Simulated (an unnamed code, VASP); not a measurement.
# ZrPtSe3S (1T-ZrSSe under 1T-PtSe2, AB) in two plane-wave programs

Wanted: the spread between two codes on one cell, functional and k mesh. Of the first pair: The structure shown is the start of the unnamed-code relaxation below; VASP solves that cell, so the two are compared at the walk's first step.

Program: the unnamed code. Level of theory: plane waves, with VASP 6.6.1 beside it; PBE with D3(BJ). Results are calculated unless marked as measured.

### Step 1. The structure

The cell holds 6 atoms: 3 Se, 1 Zr, 1 S and 1 Pt. Cell: a = 3.745 Å, b = 3.745 Å, c = 48.220 Å, α = 90.0°, β = 90.0°, γ = 120.0°. Vacuum lies along c.

### Step 2. The unnamed code: relaxation, PBE with D3(BJ)

The unnamed code runs on its default PAW (the set named soft_2) files.

The two programs are compared at the cell with which this relaxation starts, whose forces are those of its first step.

Contents of input.yaml:

```yaml
crystal:
  lattice:
    - [3.745, 0.0, 0.0]
    - [-1.8725, 3.2432651372, 0.0]
    - [0.0, 0.0, 48.2199755762]
  atoms:
    - { symbol: Se, position: [0.6666666667, 0.3333333333, 0.4106182088] }
    - { symbol: Zr, position: [0.0, 0.0, 0.4474220583] }
    - { symbol: S, position: [0.3333333333, 0.6666666667, 0.4791013995] }
    - { symbol: Se, position: [0.0, 0.0, 0.5423531942] }
    - { symbol: Pt, position: [0.3333333333, 0.6666666667, 0.5658674927] }
    - { symbol: Se, position: [0.6666666667, 0.3333333333, 0.5893817912] }
  periodic: [true, true, false]
kpoints:
  mp_grid: { grid: [12, 12, 1] }
hamiltonian:
  xc: pbe
  dispersion: d3bj
scf:
  occupations: { method: fermi_dirac, width: 0.05 }
  convergence: { dr2_threshold: 1.0e-09 }
relax:
  f_tol: 0.004
  max_steps: 90
  cell: {}
output:
  write_potential: true
  write_density: true
  volumetric_format: npy
```

The run is started by

```sh
> dft run input.yaml --threads 2 --pin off --max-ram 3072MiB --backend cpu --events-out ev --progress --plain --runs-dir out
```

Numbers of over 12 decimals in the logs are rounded to 6 here.

The log of the run:

```text
Warning: relax.cell: scf.convergence.dr2_threshold = 1e-9 eV is looser than the 1.73058540351e-10 eV advised for a relaxation that steers and ends on the stress (1e-10 eV for each atom of the cell: 6, times the square of relax.cell.stress_2d_tol = 0.05 N/m over 18.6 Å (the atoms' height at the walk's start and 5 Å past either face), 2.685e-2 GPa, over a crystal's default 0.05). What an SCF threshold leaves in a stress goes as its square root, and in the free energy as the threshold itself, and one threshold admits the most on a small cell: [figures from the program's tests cut] Set scf.convergence.dr2_threshold to 1.73058540351e-10 eV or tighter. [rest of the remark cut]
Engine: dft, aarch64-unknown-linux-gnu
Pseudopotentials: kind: paw
Pseudopotential: Se, paw, valence charge 16, recommended cutoff 420 eV (normal), Se.paw
Pseudopotential: Zr, paw, valence charge 12, recommended cutoff 420 eV (normal), Zr.paw
Pseudopotential: S, paw, valence charge 6, recommended cutoff 420 eV (normal), S.paw
Pseudopotential: Pt, paw, valence charge 18, recommended cutoff 420 eV (normal), Pt.paw
Functional definition: PBE
  parameter kappa = 0.804
  parameter beta = 0.066725
  exchange = pbe_x(kappa = kappa, mu = beta*pi^2/3)
  correlation = pbe_c(beta = beta)
Crystal: 6 atoms, lattice volume = 585.681 Å³
Basis set: ecut = 420 eV, 11525 PW (Γ), exchange–correlation on 54×54×648 points (8 copies of the dense FFT grid, shifted against one another)
Bands: 51, of which v1, the nominal top of the filled ones, is band 42 counted from 1 (41 counted from 0)
Symmetry: 6 space group operations
Space group: P3m1 (ITA 156), of the structure as read, at distance tolerance 8.4e-5 Å
k-points: 19 of 144 (time reversal used)
Non-local potential: Se, projectors of the file, l = 0: 2, l = 1: 2, l = 2: 3, l = 3: 1
Non-local potential: Zr, projectors of the file, l = 0: 3, l = 1: 2, l = 2: 2, l = 3: 2
Non-local potential: S, projectors of the file, l = 0: 2, l = 1: 2, l = 2: 2
Non-local potential: Pt, projectors of the file, l = 0: 3, l = 1: 2, l = 2: 2, l = 3: 1
PAW form: soft (Blöchl's): semilocal exchange-correlation on the pseudo side does not see the compensation charge
PAW one-centre angular grid: Se, 590 points (default); XC on 64 Gauss nodes
PAW one-centre angular grid: Zr, 590 points (default); XC on 64 Gauss nodes
PAW one-centre angular grid: S, 110 points (default); XC on 64 Gauss nodes
PAW one-centre angular grid: Pt, 590 points (default); XC on 64 Gauss nodes
Initial density: superposition of atomic densities (neutral atoms: chi_scale 0, normalization atom), corrected by the library's trained network
Initial wavefunctions: pseudopotential atomic-orbital guess
Functional: x = pbe(κ = 0.804, μ = 0.219515), c = pbe(β = 0.066725)
SCF iter   1: F=—  HF=-34023.103090 eV  |F-HF|=—  |Δ(HF+E_count)|=         —  Δρ=1.40e-3  dr2=7.22e-2  ethr=1.77e-3  ⟨swp⟩=15.4  Hψ=5696  notcnv=0  defer=4
preconditioner: auto → Resta (q_TF=auto, 1.974 Å⁻¹)  ε∞=2.2  [insulator: Δε(μ)=0.392 eV  Ē_g=8.508 eV  σ=0.050 eV  W_gap=0.96  n_scr=60 (ndim 8)  ℏωp=9.5 eV  f_vac=0.747  D(μ)=0.04/eV (n_scr^D=0)  ε∞_Penn≈2.2  vacuum switching on, ρ_ref=5.3e-3 e/Å³]
SCF iter   2: F=—  HF=-34023.101253 eV  |F-HF|=—  |Δ(HF+E_count)|=   1.84e-3  Δρ=1.38e-3  dr2=8.43e-2  ethr=8.59e-5  ⟨swp⟩=3.2  Hψ=2345  notcnv=0  defer=44
preconditioner: auto → LDOS  [insulator: Δε(μ)=0.233 eV  Ē_g=8.411 eV  σ=0.050 eV  W_gap=0.79  n_scr=60 (ndim 8)  ℏωp=9.5 eV  f_vac=0.747  D(μ)=0.44/eV (n_scr^D=4)  ε∞_Penn≈2.3  β→1.0]
SCF iter   3: F=—  HF=-34023.103188 eV  |F-HF|=—  |Δ(HF+E_count)|=   1.93e-3  Δρ=1.35e-3  dr2=8.78e-2  ethr=8.59e-5  ⟨swp⟩=3.2  Hψ=1739  notcnv=0  defer=44
SCF iter   4: F=—  HF=-34023.095841 eV  |F-HF|=—  |Δ(HF+E_count)|=   7.35e-3  Δρ=6.16e-4  dr2=1.71e-2  ethr=8.59e-5  ⟨swp⟩=2.3  Hψ=1324  notcnv=0  defer=44
SCF iter   5: F=—  HF=-34023.093712 eV  |F-HF|=—  |Δ(HF+E_count)|=   2.13e-3  Δρ=1.49e-4  dr2=1.27e-3  ethr=2.04e-5  ⟨swp⟩=2.7  Hψ=1364  notcnv=0  defer=44
SCF iter   6: F=—  HF=-34023.093585 eV  |F-HF|=—  |Δ(HF+E_count)|=   1.27e-4  Δρ=4.44e-5  dr2=2.61e-5  ethr=1.51e-6  ⟨swp⟩=2.9  Hψ=1536  notcnv=0  defer=46
SCF iter   7: F=—  HF=-34023.093549 eV  |F-HF|=—  |Δ(HF+E_count)|=   3.62e-5  Δρ=2.09e-5  dr2=7.04e-6  ethr=3.11e-8  ⟨swp⟩=3.7  Hψ=1812  notcnv=0  defer=46
[...]
eigensolver tolerance schedule: the retry pair's looser diagonalisation over-reported the residual by 1175.74 of it (diagonalisation noise at 0.11 of the residual, at the tolerance the schedule requests for it); recorded, not acted on — ethr = c·dr2/N_el stays at c = 1.0e-1
preconditioner: auto → Resta (q_TF=auto, 1.981 Å⁻¹)  ε∞=2.3  [insulator: Δε(μ)=0.560 eV  Ē_g=8.383 eV  σ=0.050 eV  W_gap=0.99  n_scr=60 (ndim 8)  ℏωp=9.6 eV  f_vac=0.748  D(μ)=0.02/eV (n_scr^D=0)  ε∞_Penn≈2.3  vacuum switching on, ρ_ref=5.1e-3 e/Å³]
SCF iter   2: F=—  HF=-34023.674652 eV  |F-HF|=—  |Δ(HF+E_count)|=   1.83e-4  Δρ=7.23e-6  dr2=5.12e-8  ethr=2.23e-10  ⟨swp⟩=4.9  Hψ=2958  notcnv=0
SCF iter   3: F=—  HF=-34023.674652 eV  |F-HF|=—  |Δ(HF+E_count)|=   5.44e-8  Δρ=2.14e-6  dr2=8.62e-8  ethr=6.10e-11  ⟨swp⟩=3.0  Hψ=2069  notcnv=0
SCF iter   4: F=—  HF=-34023.674652 eV  |F-HF|=—  |Δ(HF+E_count)|=   7.30e-9  Δρ=1.01e-6  dr2=6.10e-9  ethr=6.10e-11  ⟨swp⟩=2.6  Hψ=1347  notcnv=0
SCF iter   5: F=-34023.674652 eV  HF=-34023.674652 eV  |F-HF|=1.09e-10  |Δ(HF+E_count)|=   1.20e-9  Δρ=3.26e-7  dr2=7.65e-10  ethr=1.19e-12  ⟨swp⟩=15.3  Hψ=8102  notcnv=0
SCF 8 converged in 5 iterations: F = -34023.674652 eV  dr2 = 7.65e-10
relax step   8: F+E_penalty+E_count = -34023.67465206 eV  Δ(F+E_penalty+E_count) = +4.203e-4 eV  max|allowed force component| = 3.085e-3 eV/Å  Δτ_max = 0.0000 Å  P = +0.002 N/m  Ω = 573.151 Å³  fix = [c, alpha, beta]  reactions: c +0.000 N/m  stress off target by 1.74e-3 N/m on what of the cell is left free  SCF on the basis re-selected at this cell (its energy is not comparable with the rows above)  (5 SCF iters)
basis re-selected at this cell: Δ(F+E_penalty+E_count) = +4.203e-4 eV, ΔP = -0.000 N/m vs the last step (what re-selecting the basis moved, of the pressure what is left beyond the Pulay correction that the steps carried, after the strain that the cell walked since its last selection, with what the two solves' SCF thresholds leave and, on support functions, any second-order correction that the steps lacked; it is no measure of the basis error at this ecutwfc). The dense FFT grid was sized anew with the basis: this SCF ran on 25×25×324 points, the steps before it on 27×27×324, so part of this shift can come from that change (see relax.cell in the input reference). [rest of the remark cut]
WARN: The output density's exchange-correlation potential varies sharply where the density is thin. Do not read a vacuum level from v_tot or v_xc, or from such a field of the output density. On a cell that repeats whose density bears no net charge and no dipole along the vacuum's axis use v_es (v_loc + v_h of the components); under efield.dipole_correction with no amplitude use v_es + v_field, which holds any externa [...]
SCF converged after 5 iterations
Free energy (F): -34023.674652 eV
Harris-Foulkes:  -34023.674652 eV  (|F-HF|=1.09e-10)
Internal energy: -34023.674302 eV  (E = F + TS)
E sigma→0 (E₀):  -34023.674477 eV
Entropy (-TS):   -0.000350 eV (-0.058 meV/atom)
Fermi energy:    -5.347699 eV
--- Per-component energies (eV) ---
  E_band       = -2853.863741
  E_kinetic    = 1432.677786
  E_local      = -460204.037303  (includes V_loc(G=0)·N_el)
  E_nonlocal   = -1480.543116
  E_hartree    = 228996.426524
  E_xc         = -834.248965
  E_vxc        = -877.020353  (∫ρ·V_xc dr)
  E_paw        = -18742.298204  (= ΣΔE_a)
  E_vpaw       = 282.207016  (= ΣTr[D̂ρ^β])
  E_aug_tail   = -0.001549  (compensation charges beyond the density's cutoff)
  E_ewald      = 216810.378664
  E_disp       = -2.028138  (pairwise vdW)
  E_smearing   = -0.000350  (= −TS)
  E_closure    = -0.000000  (closes the sum)
  Σ components = -34023.674652   (vs F -34023.674652, Δ=0.00e0)
--- Forces (eV/Å), atoms counted from 1 ---
  atom   1  Se     0.00000000    -0.00000000     0.00006952
  atom   2  Zr    -0.00000000     0.00000000     0.00113251
  atom   3  S      0.00000000     0.00000000     0.00020462
  atom   4  Se     0.00000000    -0.00000000    -0.00048678
  atom   5  Pt     0.00000000    -0.00000000    -0.00308588
  atom   6  Se    -0.00000000     0.00000000     0.00215811
  max |Σ_I F_I| component: 7.90e-6 eV/Å
--- 2D stress c σ (N/m, compression-positive) ---
        0.001742      -0.000000       0.000000
       -0.000000       0.001742      -0.000000
        0.000000      -0.000000       0.000000
  P = ½ c Tr σ = 0.0017 N/m
--- Band table (eV; the first three rows and the last of 19) ---
  k-point 0: bands = [... 38 lower, -5.8098, -5.8098, -5.7076, -5.7076, -4.4976, -4.4976, -3.7011, -2.7857, ... 5 higher]
  k-point 1: bands = [... 38 lower, -6.0014, -5.9866, -5.7480, -5.6761, -4.4233, -4.2233, -3.5720, -3.2506, ... 5 higher]
  k-point 2: bands = [... 38 lower, -6.3801, -6.0004, -5.8231, -5.6965, -4.5311, -4.0716, -3.7458, -3.2402, ... 5 higher]
  k-point 18: bands = [... 38 lower, -7.7467, -7.6803, -6.7362, -6.6825, -4.0468, -4.0207, -3.6387, -3.2382, ... 5 higher]
  the weakly bound empty levels are not read free of the cell's end (no_gap_told)
--- Relaxed structure (7 steps of the walk, 7 accepted, 1 SCFs on fresh bases) ---
  F+E_penalty+E_count = -34023.67465206 eV   max|allowed force component| = 3.085e-3 eV/Å   (the final SCF, on the basis selected at the relaxed cell)
  cell:  # Å, volume = 573.1506 Å³
    - [3.704722, -1.4905977484785715e-18, 0]
    - [-1.852361, 3.208383, 0]
    - [0, 0, 48.2199755762]
  atoms:
    - { symbol: Se, position: [0.666667, 0.333333, 0.414243] }
    - { symbol: Zr, position: [4.54299598516616e-19, 0, 0.448375] }
    - { symbol: S, position: [0.333333, 0.666667, 0.477293] }
    - { symbol: Se, position: [-2.2915827518582294e-18, 0, 0.537544] }
    - { symbol: Pt, position: [0.333333, 0.666667, 0.564896] }
    - { symbol: Se, position: [0.666667, 0.333333, 0.592392] }
```

The job ended after 8.1 min (2 threads of Arm Neoverse N1, shared host; peak memory 1 GiB).

### Step 3. VASP: single point, PBE with D3(BJ), start cell, pair 1

The same cell, functional, mesh and smearing now go to VASP, with its own data sets.

Lines of VASP's logs that name or quote its potential files are left out.

Contents of INCAR:

```
SYSTEM = ZrPtSe3S
PREC = Accurate
ENCUT = 400
EDIFF = 1E-06
NELM = 120
ISMEAR = -1
SIGMA = 0.05
LREAL = .FALSE.
ALGO = Normal
GGA = PE
IVDW = 12
NBANDS = 29
LASPH = .TRUE.
LORBIT = 11
LWAVE = .FALSE.
LCHARG = .FALSE.
ISIF = 2
LDIPOL = .TRUE.
IDIPOL = 3
DIPOL = 0.5 0.5 0.506
LVHAR = .TRUE.
GGA_COMPAT = .FALSE.
EFERMI = MIDGAP
NELMDL = -8
KPAR = 2
```

Contents of POSCAR:

```
ZrPtSe3S
1.0
    3.7450000000      0.0000000000      0.0000000000
   -1.8725000000      3.2432650000      0.0000000000
    0.0000000000      0.0000000000     48.2199760000
Se Zr S Pt
3 1 1 1
Direct
    0.6666666153      0.3333332306      0.4106182052
    0.0000000000      0.0000000000      0.5423531940
    0.6666666153      0.3333332306      0.5893817948
    0.0000000000      0.0000000000      0.4474220601
    0.3333333847      0.6666667694      0.4791013998
    0.3333333847      0.6666667694      0.5658674944
```

Contents of KPOINTS:

```
Automatic mesh
0
Gamma
12 12 1
0 0 0
```

PAW data sets: Se, Zr_sv, S and Pt (PBE family, release 64).

The run is started by

```sh
> mpirun -np 2 vasp_std
```

The log of the run:

```text
[banner, memory and clock lines left out]
running    2 mpi-ranks, on    1 nodes
 distrk:  each k-point on    1 cores,    2 groups
 distr:  one band on    1 cores,    1 groups

 POSCAR found type information on POSCAR SeZrS Pt
 POSCAR found :  4 types and       6 ions
 LDA part: xc-table for (Slater+PW92), standard interpolation
 POSCAR, INCAR and KPOINTS ok, starting setup
 FFT: planning ... GRIDC
 FFT: planning ... GRID_SOFT
 FFT: planning ... GRID
 WAVECAR not read
 entering main loop
       N       E                     dE             d eps       ncg     rms          rms(c)
DAV:   1     0.343718070527E+03    0.34372E+03   -0.15385E+04  1350   0.953E+02
DAV:   2     0.109053725944E+02   -0.33281E+03   -0.32401E+03  1609   0.222E+02
DAV:   3    -0.349855847700E+02   -0.45891E+02   -0.45422E+02  1573   0.837E+01
DAV:   4    -0.371434423921E+02   -0.21579E+01   -0.21395E+01  1743   0.168E+01
DAV:   5    -0.372195135655E+02   -0.76071E-01   -0.75958E-01  1631   0.236E+00
DAV:   6    -0.372207224259E+02   -0.12089E-02   -0.12085E-02  1589   0.356E-01
DAV:   7    -0.372207720003E+02   -0.49574E-04   -0.49568E-04  1719   0.583E-02
DAV:   8    -0.372207748151E+02   -0.28149E-05   -0.28145E-05  1522   0.124E-02    0.192E+01
DAV:   9    -0.344941696132E+02    0.27266E+01   -0.12480E+01  1195   0.218E+01    0.101E+01
DAV:  10    -0.343659578885E+02    0.12821E+00   -0.31478E+00  1346   0.105E+01    0.448E+00
DAV:  11    -0.342390688380E+02    0.12689E+00   -0.60643E-01  1390   0.512E+00    0.131E+00
DAV:  12    -0.342305451759E+02    0.85237E-02   -0.12084E-01  1564   0.191E+00    0.706E-01
DAV:  13    -0.342257484269E+02    0.47967E-02   -0.40020E-02  1356   0.134E+00    0.301E-01
DAV:  14    -0.342258856998E+02   -0.13727E-03   -0.79225E-03  1285   0.448E-01    0.187E-01
[...]
DAV:  20    -0.342259070406E+02   -0.42982E-04   -0.55335E-06  1253   0.948E-03    0.500E-03
DAV:  21    -0.342259644889E+02   -0.57448E-04   -0.66466E-06  1240   0.741E-03    0.355E-03
DAV:  22    -0.342259845154E+02   -0.20027E-04   -0.17501E-06  1046   0.397E-03    0.378E-03
DAV:  23    -0.342260047849E+02   -0.20269E-04   -0.80524E-07   851   0.289E-03    0.899E-04
DAV:  24    -0.342260157630E+02   -0.10978E-04   -0.36349E-07   832   0.179E-03    0.196E-03
DAV:  25    -0.342260188912E+02   -0.31283E-05   -0.53674E-08   716   0.101E-03    0.578E-04
DAV:  26    -0.342260284486E+02   -0.95574E-05   -0.28565E-07   830   0.146E-03    0.144E-03
DAV:  27    -0.342260288818E+02   -0.43315E-06   -0.25967E-08   711   0.780E-04
   1 F= -.36191008E+02 E0= -.36189532E+02  d E =-.295365E-02
```

(Continued in part 2 of 2.)

[Lines on the potential files, build, host, timing and source positions are cut from VASP's logs without a mark.]

[Logs are printed without paths, hosts, clocks, repeated set-up lines and the standing remarks that a program may print on its own settings, such as how far it seeks lower states.]

[Hosts, paths, dates, database ids (printed as entryN), source tags and the programs' standing remarks are cut or masked in the printed files.]

[VASP runs that did not converge can be left out without a line of their own.]
